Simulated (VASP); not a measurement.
Input of a VASP 6.6.1 run:

The input INCAR:

```
SYSTEM = CsRb3Sn2As4
ALGO = Fast ; EDIFF = 1E-6
ENCUT = 520 ; GGA = PE
ISIF = 2 ; ISMEAR = 0
LASPH = .TRUE. ; LCHARG = .FALSE.
LREAL = .FALSE. ; LWAVE = .FALSE.
NBANDS = 53 ; NELM = 60
PREC = Accurate ; SIGMA = 0.1
```

Contents of KPOINTS:

```
k-points
0
G
  3 2 2
  0 0 0
```

Contents of POSCAR:

```
CsRb3Sn2As4
1.0
   -0.0713520000      0.1398720000      6.9942150000
    7.0320300000     -3.4938430000      3.3501990000
    7.3318910000      3.9222290000     -3.4938280000
Rb Cs Sn As
3 1 2 4
Direct
    0.3785530654      0.0015991735      0.7101832368
    0.6514131055      0.9709111296      0.3205566528
    0.8238355281      0.3353058427      0.9554093982
    0.2081672392      0.6735580513      0.0512145810
    0.2158121066      0.5058988348      0.4748144567
    0.7799913290      0.4895357314      0.4968659507
    0.3607498208      0.7658522586      0.4671942290
    0.6968310406      0.1897651074      0.6355175439
    0.1466008750      0.4640382953      0.7613075606
    0.8105643516      0.5905084984      0.1916111289
```

Potentials or basis: VASP PAW PBE potentials, release 64 (Rb_sv, Cs_sv, Sn_d, As).

The run is started by

```bash
$ cat potpaw_PBE.64/Rb_sv/POTCAR potpaw_PBE.64/Cs_sv/POTCAR potpaw_PBE.64/Sn_d/POTCAR potpaw_PBE.64/As/POTCAR > POTCAR
$ mpirun -np 1 vasp_std > vasp.out
```

(1) What does it give for the largest force?

(2) Estimate the band gap on the k mesh.

(3) What does it give for the pressure?

Answers

(1) 2.222 eV/Å.

(2) 0.59 eV, direct.

(3) 0.6 GPa.

Caveat: the k mesh is coarse (spacing up to 0.48 Å⁻¹), so the values aren't converged; spin-orbit coupling is left out, which moves the levels of the heavy elements.

Cost: the PBE single point behind this (10 atoms in its input) needed 18 min (wall time) on one MPI rank of Intel Xeon Platinum 8488C (Sapphire Rapids). The host was shared, so the time is rough.
